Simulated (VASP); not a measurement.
Method: PBEsol GGA, VASP's PBE PAW potentials (set 64) (plane waves; VASP 6.6.1).

A VASP calculation is set up with these files.

KPOINTS:
```
Automatic mesh
0
Gamma
8 8 10
0 0 0
```

INCAR:
```
# general
SYSTEM   =  PPd
PREC     =  Accurate
ENCUT    =  480
LREAL    =  .FALSE.
LASPH    =  .TRUE.

# electronic loop
EDIFF    =  1E-7
NELM     =  100
ALGO     =  Normal
LMAXMIX  =  4

# smearing
ISMEAR   =  1
SIGMA    =  0.1

# functional
GGA      =  PS

# ions
IBRION   =  2
NSW      =  40
ISIF     =  3
EDIFFG   =  -0.01
PSTRESS  =  50

# output
LWAVE    =  .FALSE.
LCHARG   =  .FALSE.
```

File POSCAR:
```
PPd
1
    1.7610464208    -5.3446302971     0.0000000000
    1.7610464208     5.3446302971    -0.0000000000
    0.0000000000     0.0000000000     2.9605237054
P Pd
2 2
Direct
  0.5831485210   0.4168514790   0.2500000000
  0.4168514790   0.5831485210   0.7500000000
  0.8254644808   0.1745355192   0.2500000000
  0.1745355192   0.8254644808   0.7500000000
```

POTCAR, in this order: P Pd (PBE.64 set). Program: vasp_std.

Problem. Predict the energy per atom (σ→0, without the pV term) and band gap (on the k-mesh).

Solution. 
```json
{
 "energy per atom (σ→0)": "-6.095 eV/atom",
 "band gap (on the k-mesh)": "none (metal, semimetal or under 0.01 eV)"
}
```

### OSZICAR
```
...
DAV:   9    -0.243787117196E+02    0.57428E-02   -0.18304E-02  5454   0.124E+00    0.299E-01
DAV:  10    -0.243787328590E+02   -0.21139E-04   -0.28867E-03  5338   0.370E-01    0.125E-01
DAV:  11    -0.243787661995E+02   -0.33340E-04   -0.35032E-04  5446   0.170E-01    0.433E-02
DAV:  12    -0.243787282774E+02    0.37922E-04   -0.13008E-04  5395   0.119E-01    0.128E-02
DAV:  13    -0.243787279141E+02    0.36333E-06   -0.12401E-05  5256   0.227E-02    0.254E-03
DAV:  14    -0.243787277727E+02    0.14132E-06   -0.26613E-07  4098   0.448E-03    0.145E-03
DAV:  15    -0.243787277642E+02    0.84910E-08   -0.30873E-08  2763   0.120E-03
   1 F= -.22639540E+02 E0= -.22639909E+02  d E =-.226395E+02
```

The structure was generated: PPd was put into the CrB type (Cmcm), which need not be its known phase. It was relaxed first under an external pressure of 5 GPa. F and E0 in the last line of OSZICAR include the pV term of this pressure; the energies in the DAV lines don't.
